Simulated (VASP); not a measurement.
Level of theory: PBE GGA, VASP's PBE PAW potentials (set 64) (plane waves; VASP).

Input for VASP

**KPOINTS**
```
Automatic mesh
0
Gamma
15 15 5
0 0 0
```

**INCAR**
```
# general
SYSTEM = C
PREC   = Accurate
ENCUT  = 520
LREAL  = .FALSE.
LASPH  = .TRUE.

# electronic loop
EDIFF  = 1E-6
NELM   = 100
ALGO   = Normal

# smearing
ISMEAR = 1
SIGMA  = 0.1

# functional
GGA    = PE

# ions
ISIF   = 2

# output
LWAVE  = .FALSE.
LCHARG = .FALSE.
```

### POSCAR
```
C
1
    1.2491160000    -2.1366670000     0.0000000000
    1.2491160000     2.1366670000     0.0000000000
    0.0000000000     0.0000000000     6.8797190000
C
4
Direct
  0.0000000000   0.0000000000   0.2500000000
  0.0000000000   0.0000000000   0.7500000000
  0.3333330000   0.6666670000   0.2500000000
  0.6969810000   0.3636470000   0.7500000000
```

POTCAR, in this order: C (PBE.64 set). Program: vasp_std.

Estimate the energy per atom (σ→0), pressure, largest force.

* **energy per atom (σ→0)**: -9.175 eV/atom
* **pressure**: -27.8 kbar
* **largest force**: 0.07421 Ha/bohr

File OSZICAR:
```
...
DAV:   6    -0.372397889900E+02    0.17190E+01   -0.17050E+00  9416   0.908E+00    0.512E+00
DAV:   7    -0.366915933098E+02    0.54820E+00   -0.19072E+00  9644   0.968E+00    0.136E+00
DAV:   8    -0.366986874009E+02   -0.70941E-02   -0.56178E-02  9372   0.168E+00    0.102E-01
DAV:   9    -0.366986500793E+02    0.37322E-04   -0.12436E-03 10348   0.293E-01    0.596E-02
DAV:  10    -0.366988514813E+02   -0.20140E-03   -0.22307E-04 10000   0.131E-01    0.290E-02
DAV:  11    -0.366988594011E+02   -0.79199E-05   -0.10230E-05 10400   0.283E-02    0.403E-03
DAV:  12    -0.366988598375E+02   -0.43638E-06   -0.78023E-07  7212   0.891E-03
   1 F= -.36698860E+02 E0= -.36698791E+02  d E =-.206838E-03
```

The compound is C in a distorted graphite structure: the cell is slightly strained in the plane and the fourth atom is moved off its ideal site, hence the large forces. The cell was not relaxed at this level. The run is one of a series of settings (KPOINTS 15×15×5 Γ-centred mesh against the base run), some of them coarse on purpose.
